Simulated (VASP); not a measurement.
# Ca2C: band edges, masses and strain, part 2 of 3

Wanted: where the band edges of Ca2C lie, how heavy the carriers are and how strain moves the gap. The cell is generated by rule, not measured, and may not be a known phase.

VASP 6.6.1, plane waves and PAW; the level of theory is named at each step.

So far. Step 3 (Bands on a dense mesh): At 9.9 GPa the cell is away from the equilibrium volume of this level: left free, it would expand.

The structure was built from a prototype and need not be the compound's stable phase.

## (4) Bands with spin-orbit coupling

This step: LDA, spin-orbit coupling; plane waves and PAW (C, Ca_sv); invented cell (VASP 6.6.1).

Spin-orbit coupling can split and shift the band edges, more so for heavy elements, so the bands are solved again with spinors.

Contents of INCAR:

```
SYSTEM = Ca2C
PREC = Accurate
ENCUT = 520
EDIFF = 1E-06
NELM = 100
ISMEAR = 0
SIGMA = 0.02
LREAL = .FALSE.
ALGO = Normal
GGA = CA
LNONCOLLINEAR = .TRUE.
MAGMOM = 0 0 0 0 0 0 0 0 0
NBANDS = 36
GGA_COMPAT = .FALSE.
LASPH = .TRUE.
LSORBIT = .TRUE.
LORBIT = 11
LWAVE = .FALSE.
LCHARG = .FALSE.
KPAR = 4
ISIF = 2
```

Contents of POSCAR:

```
Ca2C
1.0
    0.0000000000      2.9376700000      2.9376700000
    2.9376700000      0.0000000000      2.9376700000
    2.9376700000      2.9376700000      0.0000000000
C Ca
1 2
Direct
    0.0000000000      0.0000000000      0.0000000000
    0.2500000000      0.2500000000      0.2500000000
    0.7500000000      0.7500000000      0.7500000000
```

Contents of KPOINTS:

```
Automatic mesh
0
Gamma
8 8 8
0 0 0
```

Contents of KPOINTS_OPT:

```
Line mode
16
Line-mode
Reciprocal
  0.00000000   0.00000000   0.00000000 GAMMA
  0.50000000   0.00000000   0.50000000 X

  0.50000000   0.00000000   0.50000000 X
  0.50000000   0.25000000   0.75000000 W

  0.50000000   0.25000000   0.75000000 W
  0.37500000   0.37500000   0.75000000 K

  0.37500000   0.37500000   0.75000000 K
  0.00000000   0.00000000   0.00000000 GAMMA

  0.00000000   0.00000000   0.00000000 GAMMA
  0.50000000   0.50000000   0.50000000 L

  0.50000000   0.50000000   0.50000000 L
  0.62500000   0.25000000   0.62500000 U

  0.62500000   0.25000000   0.62500000 U
  0.50000000   0.25000000   0.75000000 W

  0.50000000   0.25000000   0.75000000 W
  0.50000000   0.50000000   0.50000000 L

  0.50000000   0.50000000   0.50000000 L
  0.37500000   0.37500000   0.75000000 K

  0.62500000   0.25000000   0.62500000 U
  0.50000000   0.00000000   0.50000000 X
```

PAW data sets: C and Ca_sv (LDA family, release 64).

Launch:

```sh
$ mpirun -np 4 vasp_ncl
```

The program printed:

```text
[... set-up lines as in an earlier step ...]
 entering main loop
       N       E                     dE             d eps       ncg     rms          rms(c)
DAV:   1     0.246307879308E+03    0.24631E+03   -0.11907E+04  2088   0.135E+03
DAV:   2     0.276579610036E+01   -0.24354E+03   -0.23539E+03  2184   0.411E+02
DAV:   3    -0.158353829406E+02   -0.18601E+02   -0.18068E+02  3440   0.904E+01
DAV:   4    -0.168138773461E+02   -0.97849E+00   -0.97424E+00  3036   0.187E+01
DAV:   5    -0.168667832655E+02   -0.52906E-01   -0.52882E-01  3140   0.396E+00    0.960E+00
DAV:   6    -0.137955172807E+02    0.30713E+01   -0.18258E+01  2548   0.160E+01    0.417E+00
DAV:   7    -0.136983430671E+02    0.97174E-01   -0.21722E+00  2612   0.671E+00    0.170E+00
DAV:   8    -0.136325663058E+02    0.65777E-01   -0.12180E-01  2604   0.237E+00    0.514E-01
DAV:   9    -0.136272697635E+02    0.52965E-02   -0.14607E-02  3172   0.696E-01    0.175E-01
DAV:  10    -0.136273548578E+02   -0.85094E-04   -0.24799E-03  2628   0.315E-01    0.866E-02
DAV:  11    -0.136271705126E+02    0.18435E-03   -0.11988E-03  3088   0.147E-01    0.491E-02
DAV:  12    -0.136271271870E+02    0.43326E-04   -0.12690E-04  2684   0.813E-02    0.152E-02
DAV:  13    -0.136271263491E+02    0.83796E-06   -0.29092E-05  2992   0.298E-02    0.472E-03
DAV:  14    -0.136271258378E+02    0.51128E-06   -0.22875E-06  2116   0.859E-03
   1 F= -.13627126E+02 E0= -.13627067E+02  d E =-.117419E-03  mag=    -0.0000     0.0000    -0.0000
 Start KPOINTS_OPT (optional k-point list driver)
k-point batch [1-29\160]
       N       E                     dE             ncg
DAV:   1    -0.213937815018E+04   -0.18267E+05     2088
DAV:   2    -0.897153671428E+04   -0.68322E+04     2188
DAV:   3    -0.944284234085E+04   -0.47131E+03     3440
DAV:   4    -0.947426800693E+04   -0.31426E+02     3016
DAV:   5    -0.947599506186E+04   -0.17271E+01     3184
DAV:   6    -0.947603029438E+04   -0.35233E-01     3164
DAV:   7    -0.947603148515E+04   -0.11908E-02     3116
DAV:   8    -0.947603152545E+04   -0.40303E-04     2764
DAV:   9    -0.947603152696E+04   -0.15012E-05     2288
DAV:  10    -0.947603152704E+04   -0.80277E-07     2008
[...]
k-point batch [146-160\160]
       N       E                     dE             ncg
DAV:   1     0.946278697130E+04   -0.13094E+05     1080
DAV:   2     0.599231662040E+04   -0.34705E+04     1128
DAV:   3     0.574726207574E+04   -0.24505E+03     1776
DAV:   4     0.572747982596E+04   -0.19782E+02     1552
DAV:   5     0.572653380244E+04   -0.94602E+00     1636
DAV:   6     0.572650780794E+04   -0.25994E-01     1636
DAV:   7     0.572650685743E+04   -0.95051E-03     1672
DAV:   8     0.572650682497E+04   -0.32463E-04     1388
DAV:   9     0.572650682367E+04   -0.13049E-05     1312
DAV:  10     0.572650682361E+04   -0.53697E-07     1016
```

Run time: 2.5 min. Hardware: 4 MPI ranks of AMD EPYC 7R43, shared host; peak memory 1.3 GiB; 9.9 min of CPU time.

Parts of OUTCAR (step 4):

```text
The static configuration has the point symmetry O_h .

 Found     29 irreducible k-points:

   k-points           NKPTS =     29   k-points in BZ     NKDIM =     29   number of bands    NBANDS=     36

   NELECT =      24.0000    total number of electrons

 E-fermi :   4.2843

 k-point     1 :       0.0000    0.0000    0.0000
  band No.  band energies     occupation
    ...
     20       2.5841      1.00000
     21       2.5878      1.00000
     22       2.5878      1.00000
     23       2.5878      1.00000
     24       2.5878      1.00000
     25       5.6954      0.00000
     26       5.6954      0.00000
     27       5.7488      0.00000
     28       5.7488      0.00000
     29       5.7488      0.00000
    ...

 k-point     2 :       0.1250    0.0000    0.0000
  band No.  band energies     occupation
    ...
     20       2.3558      1.00000
     21       2.7070      1.00000
     22       2.7070      1.00000
     23       2.7107      1.00000
     24       2.7107      1.00000
     25       5.8856      0.00000
     26       5.8856      0.00000
     27       5.8875      0.00000
     28       5.8875      0.00000
     29       6.3421      0.00000
    ...

  Total        3.1406875      3.1406875      3.1406875      0.0000000      0.0000000     -0.0000000
  in kB       99.2421780     99.2421780     99.2421780      0.0000000      0.0000000     -0.0000000
  external PRESSURE =      99.2421780 kB  Pullay stress =       0.0000000 kB

 POSITION                                       TOTAL-FORCE (eV/Angst)
 -----------------------------------------------------------------------------------
      0.00000      0.00000      0.00000         0.000000      0.000000      0.000000
      1.46883      1.46883      1.46883        -0.000000     -0.000000     -0.000000
      4.40650      4.40650      4.40650        -0.000000      0.000000      0.000000
 -----------------------------------------------------------------------------------
    total drift:                               -0.000000     -0.000000     -0.000000

  FREE ENERGIE OF THE ION-ELECTRON SYSTEM (eV)
  ---------------------------------------------------
  free  energy   TOTEN  =       -13.6271258378 eV

  energy  without entropy=      -13.6270084189  energy(sigma->0) =      -13.62706713

 Spin-Orbit-Coupling matrix elements
 Ion:    1  E_soc:     -0.0000203
 Ion:    2  E_soc:     -0.0063525
 Ion:    3  E_soc:     -0.0063525

 total charge
# of ion       s       p       d       tot
------------------------------------------
    1        0.849   1.422   0.000   2.272
    2        2.084   5.865   0.398   8.347
    3        2.084   5.865   0.398   8.347
--------------------------------------------------
tot          5.017  13.153   0.796  18.965

 magnetization (x)
# of ion       s       p       d       tot
------------------------------------------
    1       -0.000  -0.000   0.000  -0.000
    2        0.000  -0.000   0.000   0.000
    3        0.000  -0.000   0.000   0.000
--------------------------------------------------
tot          0.000  -0.000   0.000   0.000

 magnetization (y)
# of ion       s       p       d       tot
------------------------------------------
    1        0.000   0.000   0.000   0.000
    2        0.000  -0.000   0.000  -0.000
    3       -0.000  -0.000   0.000  -0.000
--------------------------------------------------
tot         -0.000  -0.000   0.000  -0.000

 magnetization (z)
# of ion       s       p       d       tot
------------------------------------------
    1        0.000   0.000   0.000   0.000
    2        0.000  -0.000   0.000   0.000
    3        0.000  -0.000   0.000  -0.000
--------------------------------------------------
tot          0.000  -0.000   0.000  -0.000

[... 7 parts as in an earlier step ...]

[... 5 further parts left out ...]
```

LASPH is switched on together with spin-orbit coupling, so the change from the scalar run holds both.

Numbers from this step:

* SCF cycles: 14
* bands: 36
* irreducible k-points: 29
* free energy (TOTEN): -13.63 eV
* energy at zero smearing: -13.63 eV
* Fermi energy: 4.284 eV
* pressure: 9.924 GPa

The spin moment in the PAW sphere vanishes on all atoms.

On-site spin-orbit energy by atom:

```tsv
atom	on-site spin-orbit energy (eV)
C1	0.0000
Ca2	-0.0064
Ca3	-0.0064
```

Electronic bands along the path, in eV, zero at the Fermi level; # counts the bands kept:

```tsv
point	#3	#4	#5	#6	#7	#8	#9	#10
Γ	-1.70	-1.70	-1.70	-1.70	-1.70	-1.70	1.41	1.41
0.53 of the way	-2.59	-2.59	-0.80	-0.80	-0.78	-0.78	1.42	1.42
X	-2.34	-2.34	-0.05	-0.05	-0.01	-0.01	0.01	0.01
0.47 of the way	-2.07	-2.07	-0.37	-0.37	-0.04	-0.04	0.03	0.03
W	-1.27	-1.27	-1.27	-1.27	-0.06	-0.06	0.09	0.09
0.47 of the way	-1.61	-1.61	-0.93	-0.93	-0.12	-0.12	0.16	0.16
K	-1.76	-1.76	-0.74	-0.74	-0.22	-0.22	0.23	0.23
0.53 of the way	-2.21	-2.21	-1.22	-1.22	-1.04	-1.04	1.79	1.79
Γ	-1.70	-1.70	-1.70	-1.70	-1.70	-1.70	1.41	1.41
0.47 of the way	-2.16	-2.16	-1.31	-1.31	-1.30	-1.30	1.93	1.93
L	-2.06	-2.06	-0.72	-0.72	-0.70	-0.70	2.70	2.70
0.53 of the way	-1.77	-1.77	-0.95	-0.95	-0.51	-0.51	1.12	1.12
U	-1.76	-1.76	-0.74	-0.74	-0.22	-0.22	0.23	0.23
0.47 of the way	-1.65	-1.65	-0.89	-0.89	-0.13	-0.13	0.17	0.17
W	-1.27	-1.27	-1.27	-1.27	-0.06	-0.06	0.09	0.09
0.53 of the way	-1.75	-1.75	-0.98	-0.98	-0.49	-0.49	1.10	1.10
L	-2.06	-2.06	-0.72	-0.72	-0.70	-0.70	2.70	2.70
0.47 of the way	-1.83	-1.83	-0.91	-0.91	-0.55	-0.55	1.31	1.31
K	-1.76	-1.76	-0.74	-0.74	-0.22	-0.22	0.23	0.23
jump to U	-1.76	-1.76	-0.74	-0.74	-0.22	-0.22	0.23	0.23
0.53 of the way	-2.20	-2.20	-0.19	-0.19	-0.04	-0.04	0.00	0.00
X	-2.34	-2.34	-0.05	-0.05	-0.01	-0.01	0.01	0.01
```

Of the projections kept (C, Ca), the largest for each band there; the rest of the weight can lie on other orbitals:

```tsv
point	#3	#4	#5	#6	#7	#8	#9	#10
Γ	Ca 0.54	Ca 0.54	Ca 0.54	Ca 0.54	Ca 0.54	Ca 0.54	C 0.62	C 0.62
X	Ca 0.53	Ca 0.53	Ca 0.98	Ca 0.98	C 0.71	C 0.71	C 0.71	C 0.71
W	C 0.55	C 0.55	C 0.55	C 0.55	C 0.71	C 0.71	Ca 0.89	Ca 0.89
K	C 0.51	C 0.51	C 0.58	C 0.58	C 0.66	C 0.66	Ca 0.87	Ca 0.87
Γ	Ca 0.54	Ca 0.54	Ca 0.54	Ca 0.54	Ca 0.54	Ca 0.54	C 0.62	C 0.62
L	Ca 0.53	Ca 0.53	C 0.58	C 0.58	C 0.58	C 0.58	Ca 0.66	Ca 0.66
```

## (5) Orbitals for bands with HSE06

This step: PBE; plane waves and PAW (C, Ca_sv); invented cell (VASP 6.6.1).

The hybrid starts from PBE orbitals, which saves many expensive cycles.

Contents of INCAR:

```
SYSTEM = Ca2C
PREC = Accurate
ENCUT = 520
EDIFF = 1E-05
NELM = 100
ISMEAR = 0
SIGMA = 0.02
LREAL = .FALSE.
ALGO = Normal
GGA = PE
NBANDS = 18
LORBIT = 11
LWAVE = .TRUE.
LCHARG = .FALSE.
KPAR = 4
```

POSCAR is that of step 4.

Contents of KPOINTS:

```
Automatic mesh
0
Gamma
4 4 4
0 0 0
```

Launch:

```sh
$ mpirun -np 4 vasp_std
```

The program printed:

```text
[banner, memory and clock lines left out]
running    4 mpi-ranks, on    1 nodes
 distrk:  each k-point on    1 cores,    4 groups
 distr:  one band on    1 cores,    1 groups

 POSCAR found type information on POSCAR C Ca
 POSCAR found :  2 types and       3 ions
|                                                                             |
|               ----> ADVICE to this user running VASP <----                  |
|                                                                             |
|     You enforced a specific xc type in the INCAR file but a different       |
|     [... a line on the potential file left out ...]
|     I HOPE YOU KNOW WHAT YOU ARE DOING!                                     |
|                                                                             |

 LDA part: xc-table for (Slater+PW92), standard interpolation
 POSCAR, INCAR and KPOINTS ok, starting setup
 FFT: planning ... GRIDC
 FFT: planning ... GRID_SOFT
 FFT: planning ... GRID
 WAVECAR not read
 entering main loop
       N       E                     dE             d eps       ncg     rms          rms(c)
DAV:   1     0.210760307487E+03    0.21076E+03   -0.12930E+04   288   0.133E+03
DAV:   2     0.718747433332E+00   -0.21004E+03   -0.20731E+03   296   0.381E+02
DAV:   3    -0.144520293987E+02   -0.15171E+02   -0.15125E+02   532   0.783E+01
DAV:   4    -0.148107388824E+02   -0.35871E+00   -0.35844E+00   366   0.127E+01
DAV:   5    -0.148228187617E+02   -0.12080E-01   -0.12077E-01   484   0.169E+00    0.965E+00
DAV:   6    -0.117464357751E+02    0.30764E+01   -0.28282E+01   314   0.155E+01    0.416E+00
DAV:   7    -0.115637293533E+02    0.18271E+00   -0.23253E+00   310   0.668E+00    0.193E+00
DAV:   8    -0.115061498423E+02    0.57580E-01   -0.40971E-01   356   0.306E+00    0.672E-01
DAV:   9    -0.114978906402E+02    0.82592E-02   -0.97513E-02   386   0.909E-01    0.269E-01
DAV:  10    -0.115016999127E+02   -0.38093E-02   -0.66713E-02   348   0.755E-01    0.384E-01
DAV:  11    -0.114974863362E+02    0.42136E-02   -0.21182E-02   364   0.369E-01    0.461E-02
DAV:  12    -0.114975356002E+02   -0.49264E-04   -0.39258E-04   370   0.133E-01    0.245E-02
DAV:  13    -0.114975298600E+02    0.57401E-05   -0.50907E-05   304   0.364E-02
   1 F= -.11497530E+02 E0= -.11496814E+02  d E =-.143171E-02
 writing wavefunctions
```

Run time: 4.4 s. Hardware: 4 MPI ranks; peak memory 0.59 GiB.

Parts of OUTCAR (step 5):

```text
   k-points           NKPTS =      8   k-points in BZ     NKDIM =      8   number of bands    NBANDS=     18

   NELECT =      24.0000    total number of electrons

 E-fermi :   4.5536

 k-point     1 :       0.0000    0.0000    0.0000
  band No.  band energies     occupation
    ...
      8     -16.0084      2.00000
      9      -4.2964      2.00000
     10       2.8960      2.00000
     11       2.8960      2.00000
     12       2.8960      2.00000
     13       5.9414      0.00000
     14       6.2139      0.00000
     15       6.2139      0.00000
     16      11.1709      0.00000
     17      11.1709      0.00000
    ...

  Total        5.1073569      5.1073569      5.1073569     -0.0000000     -0.0000000      0.0000000
  in kB      161.3867109    161.3867109    161.3867109     -0.0000000     -0.0000000      0.0000000
  external PRESSURE =     161.3867109 kB  Pullay stress =       0.0000000 kB

 POSITION                                       TOTAL-FORCE (eV/Angst)
 -----------------------------------------------------------------------------------
      0.00000      0.00000      0.00000        -0.000000     -0.000000     -0.000000
      1.46883      1.46883      1.46883         0.000000      0.000000      0.000000
      4.40650      4.40650      4.40650        -0.000000     -0.000000     -0.000000
 -----------------------------------------------------------------------------------
    total drift:                               -0.000000     -0.000000      0.000000

  FREE ENERGIE OF THE ION-ELECTRON SYSTEM (eV)
  ---------------------------------------------------
  free  energy   TOTEN  =       -11.4975298600 eV

  energy  without entropy=      -11.4960981491  energy(sigma->0) =      -11.49681400

[... 6 parts as in an earlier step ...]

[... 10 further parts left out ...]
```

The k-mesh is coarse for a metal. The PAW data sets were made with LDA, a small mismatch for this functional.

Numbers from this step:

```
SCF cycles              : 13
bands                   : 18
irreducible k-points    : 8
free energy (TOTEN)     : -11.50 eV
energy at zero smearing : -11.50 eV
Fermi energy            : 4.554 eV
pressure                : 16.14 GPa
```

[end of part 2 of 3]

[Lines on the potential files, build, host, timing and source positions are cut from VASP's logs without a mark.]

[Logs are printed without paths, hosts, clocks, repeated set-up lines and the standing remarks that a program may print on its own settings, such as how far it seeks lower states.]

[Hosts, paths, dates, database ids (printed as entryN), source tags and the programs' standing remarks are cut or masked in the printed files.]

[In band tables of VASP the shares of atoms and orbitals are scaled to a sum of 1 inside the atoms' spheres.]
